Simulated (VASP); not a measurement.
Data:

```yaml
crystal:
  lattice:
    - [3.84152, 0.00000, 0.00000]
    - [0.00000, 3.84152, 0.00000]
    - [0.00000, 0.00000, 3.84152]
  atoms:
    - { symbol: Ce, position: [0.00000, 0.00000, 0.00000] }
    - { symbol: Hg, position: [0.50000, 0.50000, 0.50000] }
```

Level of theory: PBE GGA, VASP's PBE PAW potentials (set 64) (plane waves; VASP). Run with 400 eV cut-off, 9×9×9 Γ-centred mesh, first-order Methfessel-Paxton smearing of 0.10 eV, potentials Ce Hg.

The run has a spin-polarised start. With one Ce per cell, only ferromagnetic order is possible. Spin–orbit coupling and a Hubbard U on Ce 4f are left out, so the moments are spin moments only.

Q: Estimate the cell moment, energy per atom (σ→0).

A: 
| Property | Result |
|---|---|
| cell moment | 1.36 μB |
| energy per atom (σ→0) | -322.5 kJ/mol-atom |

Q: Give the moment on each site (PAW-sphere projection).

A: 
```tsv
site	moment (μB)
Ce1	1.03
Hg2	0.02
```

For the energy, only differences to runs with the same potentials and settings are physical.

The structure comes from a computed database's CeHg entry (Pm-3m); how it stands against other phases isn't given here. The cell was not relaxed at this level.
